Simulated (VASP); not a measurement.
# Si (a cell with a defect) in VASP: a series of runs

Runs on Si (a cell with a defect). Level: LDA. Tasks: single point.

All numbers are computed with VASP 6.6.1; they aren't measurements. Logs are shortened: lines on timing, memory, paths and dates and some standing lists are left out, and cuts for length are marked.

## 1. The cell of the first run

The cell holds a defect, 63 atoms: a = 10.860 Å, b = 10.860 Å, c = 10.860 Å, α = 90.00°, β = 90.00°, γ = 90.00°.

## 2. Single point, LDA

INCAR reads:

```
SYSTEM = Si
  ALGO = Normal
  EDIFF = 1E-7
  ENCUT = 520
  ISIF = 2
  ISMEAR = 0
  LASPH = .True.
  LCHARG = .False.
  LREAL = Auto
  LWAVE = .False.
  NBANDS = 163
  NELM = 80
  PREC = Accurate
  SIGMA = 0.05
```

KPOINTS reads:

```
k-points
0
Gamma
  1 1 1
  0 0 0
```

POSCAR reads:

```
Si
1.0
   10.8600000000      0.0000000000      0.0000000000
    0.0000000000     10.8600000000      0.0000000000
    0.0000000000      0.0000000000     10.8600000000
Si
63
Direct
    0.4994663904     -0.0004870166     -0.0005336096
    0.6250000000      0.1250000000      0.1250000000
    0.7505336096      0.2504870166     -0.0005336096
    0.8751400552      0.3748599448      0.1248198895
    0.7505336096     -0.0004870166      0.2505336096
    0.8763416206      0.1264044199      0.3763416206
    0.0003209945      0.0003209945      0.0004018416
    0.1250000000      0.1250000000      0.1250000000
    0.2496790055      0.2496790055      0.0004018416
    0.3748599448      0.3748599448      0.1251801105
    0.5002000000      0.5002000000      0.0002000000
    0.6250000000      0.6250000000      0.1250000000
    0.7498000000      0.7498000000      0.0002000000
    0.8751400552      0.8751400552      0.1251801105
    0.2496790055      0.0003209945      0.2495981584
    0.3736583794      0.1235955801      0.3763416206
    0.4994663904      0.2504870166      0.2505336096
    0.6248198895      0.3748599448      0.3751400552
    0.7498000000      0.5002000000      0.2498000000
    0.8751400552      0.6251801105      0.3751400552
    0.5004018416      0.0003209945      0.5003209945
    0.6250000000      0.1250000000      0.6250000000
    0.7495981584      0.2496790055      0.5003209945
    0.8763416206      0.3736583794      0.6235955801
    0.7495981584      0.0003209945      0.7496790055
    0.8763416206      0.1235955801      0.8736583794
   -0.0004870166      0.4994663904     -0.0005336096
    0.1250000000      0.6250000000      0.1250000000
    0.2504870166      0.7505336096     -0.0005336096
    0.3748599448      0.8751400552      0.1248198895
    0.0003209945      0.2496790055      0.2495981584
    0.1235955801      0.3736583794      0.3763416206
    0.2504870166      0.4994663904      0.2505336096
    0.3748599448      0.6248198895      0.3751400552
    0.5002000000      0.7498000000      0.2498000000
    0.6251801105      0.8751400552      0.3751400552
    0.0007391344      0.0007391344      0.5007391344
    0.2492608656      0.0007391344      0.7492608656
    0.2492608656      0.2492608656      0.5007391344
    0.3736583794      0.3736583794      0.6264044199
    0.4994663904      0.4994663904      0.4995129834
    0.6250000000      0.6250000000      0.6250000000
    0.7505336096      0.7505336096      0.4995129834
    0.8763416206      0.8763416206      0.6264044199
    0.3736583794      0.1264044199      0.8736583794
    0.5004018416      0.2496790055      0.7496790055
    0.6251801105      0.3748599448      0.8748599448
    0.7505336096      0.4994663904      0.7504870166
    0.8751400552      0.6248198895      0.8748599448
   -0.0004870166      0.7505336096      0.2505336096
    0.1264044199      0.8763416206      0.3763416206
    0.0003209945      0.5004018416      0.5003209945
    0.1250000000      0.6250000000      0.6250000000
    0.2496790055      0.7495981584      0.5003209945
    0.3736583794      0.8763416206      0.6235955801
    0.0007391344      0.2492608656      0.7492608656
    0.1264044199      0.3736583794      0.8736583794
    0.2496790055      0.5004018416      0.7496790055
    0.3748599448      0.6251801105      0.8748599448
    0.4994663904      0.7505336096      0.7504870166
    0.6248198895      0.8751400552      0.8748599448
    0.0003209945      0.7495981584      0.7496790055
    0.1235955801      0.8763416206      0.8736583794
```

Potentials or basis: VASP PAW LDA potentials, release 64 (Si).

Command:

```console
$ cat potpaw_LDA.64/Si/POTCAR > POTCAR
$ mpirun -np 1 vasp_gam > vasp.out
```

OUTCAR:

```text
SYSTEM = Si
   EDIFF = 1E-7
   ENCUT = 520
   ISIF = 2
   ISMEAR = 0
   LASPH = .True.
   LREAL = Auto
   NELM = 80
   PREC = Accurate

 ion  position               nearest neighbor table
   1  0.499  1.000  0.999-  30 2.35  61 2.35   2 2.36  45 2.37
   2  0.625  0.125  0.125-   1 2.36   3 2.36   5 2.36  17 2.36
   3  0.751  0.250  0.999-   4 2.35  47 2.35   2 2.36  26 2.37
   4  0.875  0.375  0.125-   3 2.35  27 2.35  31 2.35  19 2.36
   5  0.751  1.000  0.251-  14 2.35  36 2.35   2 2.36   6 2.37
   6  0.876  0.126  0.376-  23 2.35  31 2.35  37 2.35   5 2.37
[... 28 lines left out ...]
  35  0.500  0.750  0.250-  12 2.35  30 2.36  34 2.36  36 2.36
  36  0.625  0.875  0.375-   5 2.35  43 2.35  21 2.35  35 2.36
  37  0.001  0.001  0.501-   6 2.35  44 2.35  51 2.35
  38  0.249  0.001  0.749-  45 2.35  55 2.35  63 2.35
  39  0.249  0.249  0.501-  16 2.35  32 2.35  40 2.35
  40  0.374  0.374  0.626-  46 2.35  58 2.35  39 2.35  41 2.37
  41  0.499  0.499  0.500-  18 2.35  34 2.35  42 2.36  40 2.37
  42  0.625  0.625  0.625-  41 2.36  43 2.36  48 2.36  60 2.36
  43  0.751  0.751  0.500-  20 2.35  36 2.35  42 2.36  44 2.37
  44  0.876  0.876  0.626-  25 2.35  62 2.35  37 2.35  43 2.37
  45  0.374  0.126  0.874-   9 2.35  46 2.35  38 2.35   1 2.37
[... 8 lines left out ...]
  54  0.250  0.750  0.500-  53 2.34  51 2.35  55 2.35  34 2.35
  55  0.374  0.876  0.624-  21 2.35  54 2.35  38 2.35  60 2.37
  56  0.001  0.249  0.749-  24 2.35  26 2.35  57 2.35
  57  0.126  0.374  0.874-   9 2.35  58 2.35  56 2.35  27 2.37
  58  0.250  0.500  0.750-  53 2.34  40 2.35  57 2.35  59 2.35
  59  0.375  0.625  0.875-  29 2.35  60 2.35  58 2.35  11 2.36
  60  0.499  0.751  0.750-  59 2.35  61 2.35  42 2.36  55 2.37
  61  0.625  0.875  0.875-   1 2.35  60 2.35  25 2.35  13 2.36
  62  0.000  0.750  0.750-  53 2.34  44 2.35  63 2.35  49 2.35
  63  0.124  0.876  0.874-   7 2.35  62 2.35  38 2.35  29 2.37

  LATTYP: Found a simple cubic cell.
 ALAT       =    10.8600000000

  Lattice vectors:

 A1 = (  10.8600000000,   0.0000000000,   0.0000000000)
 A2 = (   0.0000000000,  10.8600000000,   0.0000000000)
 A3 = (   0.0000000000,   0.0000000000,  10.8600000000)

Analysis of symmetry for initial positions (statically):
=====================================================================
 Subroutine PRICEL returns:
 Original cell was already a primitive cell.

 Routine SETGRP: Setting up the symmetry group for a
 simple cubic supercell.

 Subroutine GETGRP returns: Found 24 space group operations
 (whereof  2 operations were pure point group operations)
 out of a pool of 48 trial point group operations.

The static configuration has the point symmetry C_1h.
 The point group associated with its full space group is T_d .

Analysis of symmetry for dynamics (positions and initial velocities):
=====================================================================
 Subroutine PRICEL returns:
 Original cell was already a primitive cell.

 Routine SETGRP: Setting up the symmetry group for a
 simple cubic supercell.

 Subroutine GETGRP returns: Found 24 space group operations
 (whereof  2 operations were pure point group operations)
 out of a pool of 48 trial point group operations.

The dynamic configuration has the point symmetry C_1h.
 The point group associated with its full space group is T_d .

 Subroutine INISYM returns: Found 24 space group operations
 (whereof  2 operations are pure point group operations),
 and found     1 'primitive' translations

----------------------------------------------------------------------------------------

                                     Primitive cell

  volume of cell :    1280.8241

  direct lattice vectors                    reciprocal lattice vectors
    10.860000000  0.000000000  0.000000000     0.092081031  0.000000000  0.000000000
     0.000000000 10.860000000  0.000000000     0.000000000  0.092081031  0.000000000
     0.000000000  0.000000000 10.860000000     0.000000000  0.000000000  0.092081031

  length of vectors
    10.860000000 10.860000000 10.860000000     0.092081031  0.092081031  0.092081031

  position of ions in fractional coordinates (direct lattice)
     0.499466390  0.999512983  0.999466390
     0.625000000  0.125000000  0.125000000
     0.750533610  0.250487017  0.999466390
     0.875140055  0.374859945  0.124819890
     0.750533610  0.999512983  0.250533610
     0.876341621  0.126404420  0.376341621
[... 55 lines left out ...]
     0.000320995  0.749598158  0.749679005
     0.123595580  0.876341621  0.873658379

  ion indices of the primitive-cell ions
   primitive index   ion index
                 1           1
                 2           2
                 3           3
                 4           4
                 5           5
                 6           6
[... 55 lines left out ...]
                62          62
                63          63

----------------------------------------------------------------------------------------

 KPOINTS: k-points

Automatic generation of k-mesh.
 Grid dimensions read from file:
 generate k-points for:    1    1    1

 Generating k-lattice:

  Cartesian coordinates                     Fractional coordinates (reciprocal lattice)
     0.092081031  0.000000000  0.000000000     1.000000000  0.000000000  0.000000000
     0.000000000  0.092081031  0.000000000     0.000000000  1.000000000  0.000000000
     0.000000000  0.000000000  0.092081031     0.000000000  0.000000000  1.000000000

  Length of vectors
     0.092081031  0.092081031  0.092081031

  Shift w.r.t. Gamma in fractional coordinates (k-lattice)
     0.000000000  0.000000000  0.000000000

 Subroutine IBZKPT returns following result:
 ===========================================

 Found      1 irreducible k-points:

 Following reciprocal coordinates:
            Coordinates               Weight
  0.000000  0.000000  0.000000      1.000000
   k-points           NKPTS =      1   k-points in BZ     NKDIM =      1   number of bands    NBANDS=    163
   number of dos      NEDOS =    301   number of ions     NIONS =     63
   total plane-waves  NPLWV = 592704
   dimension x,y,z NGX =    84 NGY =   84 NGZ =   84
   dimension x,y,z NGXF=   168 NGYF=  168 NGZF=  168
   ions per type =              63
   NGX,Y,Z   is equivalent  to a cutoff of  12.86, 12.86, 12.86 a.u.
   NGXF,Y,Z  is equivalent  to a cutoff of  25.72, 25.72, 25.72 a.u.
 SYSTEM =  Si
   PREC   = accura    normal or accurate (medium, high low for compatibility)
   ISTART =      0    job   : 0-new  1-cont  2-samecut
   ICHARG =      2    charge: 1-file 2-atom 10-const
   ISPIN  =      1    spin polarized calculation?
   LNONCOLLINEAR =      F non collinear calculations
   LSORBIT =      F    spin-orbit coupling
   LASPH  =      T    aspherical Exc in radial PAW
   ENCUT  =  520.0 eV  38.22 Ry    6.18 a.u.  20.19 20.19 20.19*2*pi/ulx,y,z
   NELM   =     80;   NELMIN=  2; NELMDL= -5     # of ELM steps
   EDIFF  = 0.1E-06   stopping-criterion for ELM
   LREAL  =      T    real-space projection
   EDIFFG = 0.1E-05   stopping-criterion for IOM
   NSW    =      0    number of steps for IOM
   IBRION =     -1    ionic relax: 0-MD 1-quasi-New 2-CG
   NFREE  =      0    steps in history (QN), initial steepest desc. (CG)
   ISIF   =      2    stress and relaxation
   ISYM   =      2    0-nonsym 1-usesym 2-fastsym
   POTIM  = 0.5000    time-step for ionic-motion
   TEBEG  =    0.0;   TEEND  =   0.0 temperature during run
   PSTRESS=    0.0 pullay stress
   NELECT =     252.0000    total number of electrons
   NUPDOWN=      -1.0000    fix difference up-down
   EMIN   =  10.00;   EMAX   =-10.00  energy-range for DOS
   EFERMI =   0.00;   METHOD = LEGACY
   ISMEAR =     0;   SIGMA  =   0.05  broadening in eV -4-tet -1-fermi 0-gaus
   EFERMI_NEDOS =   21; number of points for ismear=-14 and -15
   IALGO  =     38    algorithm
   IMIX   =      4    mixing-type and parameters
     AMIX     =   0.40;   BMIX     =  1.00
     AMIX_MAG =   1.60;   BMIX_MAG =  1.00
  volume/ion in A,a.u.               =      20.33       137.20
  Fermi-wavevector in a.u.,A,eV,Ry     =   0.952164  1.799329 12.335269  0.906617
  Thomas-Fermi vector in A             =   2.080702
   LORBIT       =      0    0 simple, 1 ext, 2 COOP (PROOUT), +10 PAW based schemes
   GGA     = CA    functional components
   LHFCALC =     F    Hartree Fock is set to
   AEXX    =    0.0000 exact exchange contribution
   IVDW    =     0    specifies the selected vdW correction
   LEPSILON=     F    determine dielectric tensor
   LRPA    =     F    only Hartree local field effects (RPA)
 non-spin polarized calculation
 Gauss-broadening in eV      SIGMA  =   0.05
  energy-cutoff  :      520.00
  volume of cell :     1280.82
 maximum number of plane-waves:     17229
 NGX is ok and might be reduce to    84
   NGX = 41   NGY = 41   NGZ = 41

 number of electron     251.9999974 magnetization

 Free energy of the ion-electron system (eV)
  ---------------------------------------------------
  ext. energy  EPLUGINS =         0.00000000
  ---------------------------------------------------
  free energy    TOTEN  =      -365.30423777 eV

  energy without entropy =     -365.22554204  energy(sigma->0) =     -365.26488991

 E-fermi :   6.1910     XC(G=0):  -9.5380

 val. band max:        5.3473415891   @ k =   0.0000   0.0000   0.0000
 cond. band min:       6.2065118062   @ k =   0.0000   0.0000   0.0000
 fundamental gap:      0.8591702171
 Fermi energy:         6.1909973476

 k-point     1 :       0.0000    0.0000    0.0000
  band No.  band energies     occupation
      1      -6.2836      2.00000
      2      -5.2356      2.00000
      3      -5.2356      2.00000
      4      -5.2268      2.00000
      5      -5.2268      2.00000
      6      -5.2268      2.00000
[... 130 lines left out ...]
    137       6.7462      0.00000
    138       6.8370      0.00000
 [bands above 138 left out]

------------------------ aborting loop because EDIFF is reached ----------------------------------------

  FORCE on cell =-STRESS in cart. coord.  units (eV):
  Direction    XX          YY          ZZ          XY          YZ          ZX
  --------------------------------------------------------------------------------------
  -------------------------------------------------------------------------------------
  Total      -10.2723505    -10.2723505    -10.2723505     -0.0000000      0.0000000      0.0000000
  in kB      -12.8496393    -12.8496393    -12.8496393     -0.0000000      0.0000000      0.0000000
  external PRESSURE =     -12.8496393 kB  Pullay stress =       0.0000000 kB

 VOLUME and BASIS-vectors are now :
 -----------------------------------------------------------------------------
  energy-cutoff  :      520.00
  volume of cell :     1280.82
      direct lattice vectors                 reciprocal lattice vectors
    10.860000000  0.000000000  0.000000000     0.092081031  0.000000000  0.000000000
     0.000000000 10.860000000  0.000000000     0.000000000  0.092081031  0.000000000
     0.000000000  0.000000000 10.860000000     0.000000000  0.000000000  0.092081031

 POSITION                                       TOTAL-FORCE (eV/Angst)
 -----------------------------------------------------------------------------------
      5.42420     10.85471     10.85420         0.002649     -0.003917      0.002649
      6.78750      1.35750      1.35750        -0.000000     -0.000000     -0.000000
      8.15080      2.72029     10.85420        -0.002649      0.003917      0.002649
      9.50402      4.07098      1.35554         0.000249     -0.000249     -0.001442
      8.15080     10.85471      2.72080        -0.002649     -0.003917     -0.002649
      9.51707      1.37275      4.08707         0.003968      0.005870      0.003968
[... 55 lines left out ...]
      0.00349      8.14064      8.14151         0.002084      0.000499     -0.002084
      1.34225      9.51707      9.48793        -0.005870      0.003968     -0.003968
 -----------------------------------------------------------------------------------
    total drift:                                0.000000      0.000000      0.000000

  FREE ENERGIE OF THE ION-ELECTRON SYSTEM (eV)
  ---------------------------------------------------
  free  energy   TOTEN  =      -365.3042377677 eV

  energy  without entropy=     -365.2255420445  energy(sigma->0) =     -365.26488991
```

Wall time 5.9 min (1 thread of Intel Xeon Platinum 8488C (Sapphire Rapids), shared host); peak memory 0.68 GiB.

Results:

```
Free energy            : -365.3042 eV
Pressure               : -1.3 GPa
Largest force          : 0.008 eV/Å
Band gap on the k mesh : zero (filled and empty bands touch)
```

Forces in eV/Å, atoms in the order of the input:
```
Si   0.003 -0.004  0.003
Si   0.000  0.000  0.000
Si  -0.003  0.004  0.003
Si   0.000  0.000 -0.001
Si  -0.003 -0.004 -0.003
Si   0.004  0.006  0.004
Si   0.002  0.002  0.000
Si   0.000  0.000  0.000
Si  -0.002 -0.002  0.000
Si   0.000  0.000  0.001
Si   0.002  0.002  0.002
Si   0.000  0.000  0.000
Si  -0.002 -0.002  0.002
Si   0.000  0.000  0.001
Si  -0.002  0.002  0.000
Si  -0.004 -0.006  0.004
Si   0.003  0.004 -0.003
Si  -0.001  0.000  0.000
Si  -0.002  0.002 -0.002
Si   0.000  0.001  0.000
Si   0.000  0.002  0.002
Si   0.000  0.000  0.000
Si   0.000 -0.002  0.002
Si   0.004 -0.004 -0.006
Si   0.000  0.002 -0.002
Si   0.004 -0.006 -0.004
Si  -0.004  0.003  0.003
Si   0.000  0.000  0.000
Si   0.004 -0.003  0.003
Si   0.000  0.000 -0.001
Si   0.002 -0.002  0.000
Si  -0.006 -0.004  0.004
Si   0.004  0.003 -0.003
Si   0.000 -0.001  0.000
Si   0.002 -0.002 -0.002
Si   0.001  0.000  0.000
Si  -0.004 -0.004 -0.004
Si   0.004 -0.004  0.004
Si   0.004  0.004 -0.004
Si  -0.004 -0.004  0.006
Si   0.003  0.003 -0.004
Si   0.000  0.000  0.000
Si  -0.003 -0.003 -0.004
Si   0.004  0.004  0.006
Si  -0.004  0.006 -0.004
Si   0.000 -0.002 -0.002
Si   0.001  0.000  0.000
Si  -0.003  0.003  0.004
Si   0.000 -0.001  0.000
Si  -0.004 -0.003 -0.003
Si   0.006  0.004  0.004
Si   0.002  0.000  0.002
Si   0.000  0.000  0.000
Si  -0.002  0.000  0.002
Si  -0.004  0.004 -0.006
Si  -0.004  0.004  0.004
Si   0.006 -0.004 -0.004
Si  -0.002  0.000 -0.002
Si   0.000  0.001  0.000
Si   0.003 -0.003  0.004
Si  -0.001  0.000  0.000
Si   0.002  0.000 -0.002
Si  -0.006  0.004 -0.004
```

Levels at points of the mesh, in eV from the Fermi level:
```tsv
k point	band 121	band 122	band 123	band 124	band 125	band 126	band 127	band 128	band 129	band 130
(0.00, 0.00, 0.00)	-1.74	-1.74	-0.84	-0.84	-0.84	0.02	0.02	0.02	0.09	0.09
```

Caveat: the k points lie up to 0.58 Å⁻¹ apart.

## 3. Single point, LDA

INCAR reads:

```
SYSTEM = Si
ALGO = Normal
EDIFF = 1E-6
ENCUT = 520
GGA = CA
ISIF = 2
ISMEAR = 0
LASPH = .True.
LCHARG = .False.
LREAL = Auto
LWAVE = .False.
NBANDS = 163
NELM = 80
PREC = Accurate
SIGMA = 0.05
```

KPOINTS is that of step 2.

POSCAR is that of step 2.

Potentials or basis: VASP PAW LDA potentials, release 64 (Si).

Command:

```console
$ cat potpaw_LDA.64/Si/POTCAR > POTCAR
$ mpirun -np 1 vasp_gam > vasp.out
```

It took 4.2 min on 1 thread of Intel Xeon Platinum 8488C (Sapphire Rapids), shared host; peak memory 0.68 GiB.

The run converged. Its results:

```
Free energy            : -365.3042 eV
Pressure               : -1.3 GPa
Largest force          : 0.008 eV/Å
Band gap on the k mesh : zero (filled and empty bands touch)
```

Forces in eV/Å, atoms in the order of the input:
```
Si   0.003 -0.004  0.003
Si   0.000  0.000  0.000
Si  -0.003  0.004  0.003
Si   0.000  0.000 -0.001
Si  -0.003 -0.004 -0.003
Si   0.004  0.006  0.004
Si   0.002  0.002 -0.001
Si   0.000  0.000  0.000
Si  -0.002 -0.002 -0.001
Si   0.000  0.000  0.001
Si   0.002  0.002  0.002
Si   0.000  0.000  0.000
Si  -0.002 -0.002  0.002
Si   0.000  0.000  0.001
Si  -0.002  0.002  0.001
Si  -0.004 -0.006  0.004
Si   0.003  0.004 -0.003
Si  -0.001  0.000  0.000
Si  -0.002  0.002 -0.002
Si   0.000  0.001  0.000
Si  -0.001  0.002  0.002
Si   0.000  0.000  0.000
Si   0.001 -0.002  0.002
Si   0.004 -0.004 -0.006
Si   0.001  0.002 -0.002
Si   0.004 -0.006 -0.004
Si  -0.004  0.003  0.003
Si   0.000  0.000  0.000
Si   0.004 -0.003  0.003
Si   0.000  0.000 -0.001
Si   0.002 -0.002  0.001
Si  -0.006 -0.004  0.004
Si   0.004  0.003 -0.003
Si   0.000 -0.001  0.000
Si   0.002 -0.002 -0.002
Si   0.001  0.000  0.000
Si  -0.004 -0.004 -0.004
Si   0.004 -0.004  0.004
Si   0.004  0.004 -0.004
Si  -0.004 -0.004  0.006
Si   0.003  0.003 -0.004
Si   0.000  0.000  0.000
Si  -0.003 -0.003 -0.004
Si   0.004  0.004  0.006
Si  -0.004  0.006 -0.004
Si  -0.001 -0.002 -0.002
Si   0.001  0.000  0.000
Si  -0.003  0.003  0.004
Si   0.000 -0.001  0.000
Si  -0.004 -0.003 -0.003
Si   0.006  0.004  0.004
Si   0.002 -0.001  0.002
Si   0.000  0.000  0.000
Si  -0.002  0.001  0.002
Si  -0.004  0.004 -0.006
Si  -0.004  0.004  0.004
Si   0.006 -0.004 -0.004
Si  -0.002 -0.001 -0.002
Si   0.000  0.001  0.000
Si   0.003 -0.003  0.004
Si  -0.001  0.000  0.000
Si   0.002  0.001 -0.002
Si  -0.006  0.004 -0.004
```

Levels at points of the mesh, in eV from the Fermi level:
| k point | band 121 | band 122 | band 123 | band 124 | band 125 | band 126 | band 127 | band 128 | band 129 | band 130 |
| --- | --- | --- | --- | --- | --- | --- | --- | --- | --- | --- |
| (0.00, 0.00, 0.00) | -1.74 | -1.74 | -0.84 | -0.84 | -0.84 | 0.02 | 0.02 | 0.02 | 0.09 | 0.09 |

Caveat: the k points lie up to 0.58 Å⁻¹ apart.

The gap in the log of VASP goes by the Fermi energy; the results here count the filled bands.